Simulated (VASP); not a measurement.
CsPbBr₃ (cubic perovskite) is relaxed at rising pressure, each step from the one before. Symmetry mostly holds the structure type, and other phases were not tried. The mesh and smearing change between 5 and 10 GPa, where the gap closes, which can leave a small step in the series.

Given:

```cif
data_Br3CsPb
_chemical_formula_sum 'Cs1 Pb1 Br3'
_space_group_name_H-M_alt 'Pm-3m'
_space_group_IT_number 221
_space_group_name_Hall '-P 4 2 3'
_cell_length_a 5.87979
_cell_length_b 5.87979
_cell_length_c 5.87979
_cell_angle_alpha 90.000
_cell_angle_beta 90.000
_cell_angle_gamma 90.000
loop_
_atom_site_label
_atom_site_type_symbol
_atom_site_symmetry_multiplicity
_atom_site_Wyckoff_symbol
_atom_site_fract_x
_atom_site_fract_y
_atom_site_fract_z
_atom_site_occupancy
Cs1 Cs 1 a 0.00000 0.00000 0.00000 1
Pb1 Pb 1 b 0.50000 0.50000 0.50000 1
Br1 Br 3 c 0.00000 0.50000 0.50000 1
```

All values below come from PBEsol GGA, VASP's PBE PAW potentials (set 64) (plane waves; VASP). Numerical set-up: 500 eV cut-off, Γ-centred meshes, 4×4×4 with Gaussian smearing of 0.05 eV up to 5 GPa and 6×6×6 with first-order Methfessel-Paxton smearing of 0.1 eV from 10 GPa, potentials Cs_sv Pb_d Br.

Unless said otherwise, spin-orbit coupling is left out, though it shifts the bands of the heavy elements here.

```csv
P (GPa),V (Å³/atom),H − H(0) (eV/atom),space group,gap on the mesh (eV),k-mesh
0,40.66,0.000,Pm-3m,1.44,4×4×4
5,34.73,1.165,Pm-3m,0.65,4×4×4
10,(withheld),(withheld),Pm-3m,0.00,6×6×6
20,27.72,4.012,Pm-3m,0.00,6×6×6
30,25.41,5.664,Pm-3m,0.00,6×6×6
45,(withheld),(withheld),Pm-3m,0.00,6×6×6
```

Q: Fill in the missing entries.

A: 
- 10, V (Å³/atom): 31.39
- 10, H − H(0) (eV/atom): 2.178
- 45, V (Å³/atom): 23.03
- 45, H − H(0) (eV/atom): 7.925

Pressures at which the relaxation failed are left out.

The compound is CsPbBr3 in the cubic perovskite structure, the ideal cubic form; the compound distorts at low or room temperature.
